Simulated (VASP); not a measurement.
A convergence study with VASP on MnAs (NiAs type): one setting is varied, all else stays as given below, so the limit is that of these other settings.

```
CELL_PARAMETERS angstrom
      1.86000    -3.22161     0.00000
      1.86000     3.22161     0.00000
      0.00000     0.00000     5.70000
ATOMIC_POSITIONS crystal
  Mn 0.00000 0.00000 0.50000
  Mn 0.00000 0.00000 0.00000
  As 0.33333 0.66667 0.25000
  As 0.66667 0.33333 0.75000
```
Starting moments (μB, in the order of the record's atoms Mn Mn As As): 3.6 3.6 0.0 0.0.

All values below come from PBE GGA, VASP's PBE PAW potentials (set 64) (plane waves; VASP). The tightest run used: 550 eV cut-off, 19×19×10 Γ-centred mesh, first-order Methfessel-Paxton smearing of 0.10 eV, potentials Mn_pv As.

The moments were started parallel, and other spin orders were not tried in this run.

The settings run are 1×1×1 mesh; 2×2×1 mesh; 3×3×2 mesh; 4×4×2 mesh; 5×5×3 mesh; 6×6×3 mesh; 7×7×4 mesh; 8×8×4 mesh; 9×9×5 mesh; 10×10×5 mesh; 11×11×6 mesh; 12×12×7 mesh; 13×13×7 mesh; 14×14×8 mesh; 15×15×8 mesh; 16×16×9 mesh; 17×17×9 mesh; 18×18×10 mesh; 19×19×10 mesh. From which on does the energy per atom stay within 0.002 eV/atom of the tightest run?

From 8×8×4 mesh on: it is off by 0.0010 there and by no more than 0.002 in any finer run, while 7×7×4 mesh is off by 0.0023.
| setting | E (eV/atom) | pressure (GPa) | moment (μB) | irreducible k-points | difference judged (eV/atom) |
|---|---|---|---|---|---|
| 1×1×1 mesh | -4.5549 | -11.00 | 4.635 | 1 | 2.4987 |
| 2×2×1 mesh | -7.1214 | -5.71 | 6.500 | 2 | 0.0678 |
| 3×3×2 mesh | -7.0323 | -5.66 | 6.017 | 6 | 0.0213 |
| 4×4×2 mesh | -7.0569 | -6.51 | 5.812 | 8 | 0.0033 |
| 5×5×3 mesh | -7.0469 | -2.86 | 6.558 | 10 | 0.0067 |
| 6×6×3 mesh | -7.0389 | -3.53 | 6.326 | 14 | 0.0147 |
| 7×7×4 mesh | -7.0559 | -3.57 | 6.352 | 24 | 0.0023 |
| 8×8×4 mesh | -7.0526 | -3.54 | 6.329 | 30 | 0.0010 |
| 9×9×5 mesh | -7.0528 | -4.04 | 6.267 | 36 | 0.0008 |
| 10×10×5 mesh | -7.0534 | -4.15 | 6.240 | 42 | 0.0002 |
| 11×11×6 mesh | -7.0524 | -3.38 | 6.383 | 64 | 0.0012 |
| 12×12×7 mesh | -7.0536 | -3.70 | 6.319 | 76 | 0.0000 |
| 13×13×7 mesh | -7.0539 | -3.80 | 6.299 | 84 | 0.0003 |
| 14×14×8 mesh | -7.0530 | -3.94 | 6.284 | 120 | 0.0006 |
| 15×15×8 mesh | -7.0528 | -3.91 | 6.287 | 135 | 0.0008 |
| 16×16×9 mesh | -7.0534 | -3.50 | 6.361 | 150 | 0.0002 |
| 17×17×9 mesh | -7.0534 | -3.61 | 6.337 | 165 | 0.0002 |
| 18×18×10 mesh | -7.0535 | -3.81 | 6.299 | 222 | 0.0001 |
| 19×19×10 mesh | -7.0536 | -3.80 | 6.304 | 240 | 0.0000 |

Left out are rungs that failed or repeat a setting and relaxations that didn't move; long series are thinned to 24 rows.

The compound is MnAs in the NiAs type structure. The cell was not relaxed at this level.
